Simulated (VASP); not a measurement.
Calculation: r2SCAN meta-GGA, VASP's PBE PAW potentials (set 64) (plane waves; VASP).

A VASP calculation is set up with these files.

File KPOINTS:
```
kpoints
0
Gamma
  4 7 1
```

**POSCAR**
```
AlN(100) slab
1
    4.9741788104     0.0000000000     0.0000000000
    0.0000000000     3.1058519168     0.0000000000
    0.0000000000     0.0000000000    25.7389797864
Al N
8 8
Direct
  0.0240032374   0.0000000000   0.6641955319
  0.4929747455   0.5000000000   0.6427194605
  0.0013000138   0.5000000000   0.5680181549
  0.4980785238   0.0000000000   0.5357534955
  0.9980785238   0.0000000000   0.4642465045
  0.5013000138   0.5000000000   0.4319818451
  0.9929747455   0.5000000000   0.3572805395
  0.5240032374   0.0000000000   0.3358044681
  0.3756327328   0.0000000000   0.6724175293
  0.8747727331   0.5000000000   0.6396281059
  0.3807203462   0.5000000000   0.5696618888
  0.8805176674   0.0000000000   0.5347531256
  0.3805176674   0.0000000000   0.4652468744
  0.8807203462   0.5000000000   0.4303381112
  0.3747727331   0.5000000000   0.3603718941
  0.8756327328   0.0000000000   0.3275824707
```

INCAR:
```
SYSTEM=AlN(100) slab
PREC=Normal; ENCUT=450; LREAL=.FALSE.
LASPH=.TRUE.
EDIFF=1E-6; NELM=100; NELMIN=4
ALGO=Normal; LMIXTAU=.TRUE.
ISMEAR=0; SIGMA=0.05
METAGGA=R2SCAN
LWAVE=.FALSE.; LCHARG=.FALSE.; LORBIT=11
LVHAR=.TRUE.
DIPOL=0.5 0.5 0.5
LDIPOL=.TRUE.; IDIPOL=3
```

POTCAR, in this order: Al N (PBE.64 set). Program: vasp_std. Read from the step before: WAVECAR.

The run wrote:

OSZICAR:
```
       N       E                     dE             d eps       ncg     rms          rms(c)
DAV:   1    -0.149084269866E+03   -0.14908E+03   -0.25004E-05  1092   0.347E-02    0.502E-03
DAV:   2    -0.149084314141E+03   -0.44275E-04   -0.54186E-06   985   0.191E-02    0.290E-03
DAV:   3    -0.149084266844E+03    0.47297E-04   -0.57501E-06   840   0.157E-02    0.168E-03
DAV:   4    -0.149084282473E+03   -0.15628E-04   -0.21833E-06   696   0.121E-02    0.623E-04
DAV:   5    -0.149084268475E+03    0.13997E-04   -0.53635E-07   630   0.552E-03    0.279E-04
DAV:   6    -0.149084286017E+03   -0.17542E-04   -0.54296E-07   649   0.583E-03    0.234E-04
DAV:   7    -0.149084265459E+03    0.20558E-04   -0.45614E-07   648   0.538E-03    0.135E-04
DAV:   8    -0.149084280249E+03   -0.14790E-04   -0.40714E-07   632   0.505E-03    0.633E-05
DAV:   9    -0.149084268060E+03    0.12189E-04   -0.25022E-07   600   0.424E-03    0.120E-04
DAV:  10    -0.149084268928E+03   -0.86790E-06   -0.50748E-08   600   0.195E-03
   1 F= -.14908427E+03 E0= -.14908427E+03  d E =-.247481E-13
```

### OUTCAR
```
------------------------ aborting loop because EDIFF is reached ----------------------------------------
  FORCE on cell =-STRESS in cart. coord.  units (eV):
  Direction    XX          YY          ZZ          XY          YZ          ZX
  --------------------------------------------------------------------------------------
  Total        0.8638091      4.0067215     -1.7663063      0.0000000      0.0000000      0.0000000
  in kB        3.4804458     16.1438188     -7.1167732      0.0000000      0.0000000      0.0000000
  external PRESSURE =       4.1691638 kB  Pullay stress =       0.0000000 kB
  volume of cell :      397.64
      direct lattice vectors                 reciprocal lattice vectors
     4.974178810  0.000000000  0.000000000     0.201038209  0.000000000  0.000000000
     0.000000000  3.105851917  0.000000000     0.000000000  0.321972852  0.000000000
     0.000000000  0.000000000 25.738979786     0.000000000  0.000000000  0.038851579
 POSITION                                       TOTAL-FORCE (eV/Angst)
 -----------------------------------------------------------------------------------
      0.11940      0.00000     17.09572         0.011747      0.000000      0.028554
      2.45214      1.55293     16.54294        -0.000171      0.000000      0.002065
      0.00647      1.55293     14.62021         0.013277      0.000000      0.005273
      2.47753      0.00000     13.78975        -0.015300      0.000000     -0.010311
      4.96462      0.00000     11.94923        -0.015300      0.000000      0.010311
      2.49356      1.55293     11.11877         0.013277      0.000000     -0.005273
      4.93923      1.55293      9.19604        -0.000171      0.000000     -0.002065
      2.60649      0.00000      8.64326         0.011747      0.000000     -0.028554
      1.86846      0.00000     17.30734         0.003319      0.000000     -0.026097
      4.35128      1.55293     16.46337        -0.013354      0.000000     -0.032967
      1.89377      1.55293     14.66252         0.014877      0.000000     -0.009817
      4.37985      0.00000     13.76400        -0.014395      0.000000     -0.004939
      1.89276      0.00000     11.97498        -0.014395      0.000000      0.004939
      4.38086      1.55293     11.07646         0.014877      0.000000      0.009817
      1.86419      1.55293      9.27560        -0.013354      0.000000      0.032967
      4.35555      0.00000      8.43164         0.003319      0.000000      0.026097
 -----------------------------------------------------------------------------------
    total drift:                                0.080728      0.000000      0.000011
  FREE ENERGIE OF THE ION-ELECTRON SYSTEM (eV)
  ---------------------------------------------------
  free  energy   TOTEN  =      -149.0842689283 eV

  energy  without entropy=     -149.0842689283  energy(sigma->0) =     -149.08426893

 total charge

# of ion       s       p       d       tot
------------------------------------------
    1        0.401   0.458   0.000   0.859
    2        0.371   0.459   0.000   0.830
    3        0.368   0.450   0.000   0.819
    4        0.369   0.452   0.000   0.821
    5        0.369   0.452   0.000   0.821
    6        0.368   0.450   0.000   0.819
    7        0.371   0.459   0.000   0.830
    8        0.401   0.458   0.000   0.859
    9        1.248   2.600   0.000   3.849
   10        1.243   2.648   0.000   3.891
   11        1.237   2.641   0.000   3.877
   12        1.237   2.651   0.000   3.888
   13        1.237   2.651   0.000   3.888
   14        1.237   2.641   0.000   3.877
   15        1.243   2.648   0.000   3.891
   16        1.248   2.600   0.000   3.849
--------------------------------------------------
tot         12.947  24.720   0.000  37.666
```
(Selected blocks of OUTCAR.)

This is a static run at fixed geometry: its electronic loop converged, and forces of up to 0.036 eV/Å remain on the atoms.  At this cut-off the stress carries a Pulay error, which pulls relaxed volumes low.

The cell is a thin slab with vacuum, built from AlN (wurtzite): (100) face.
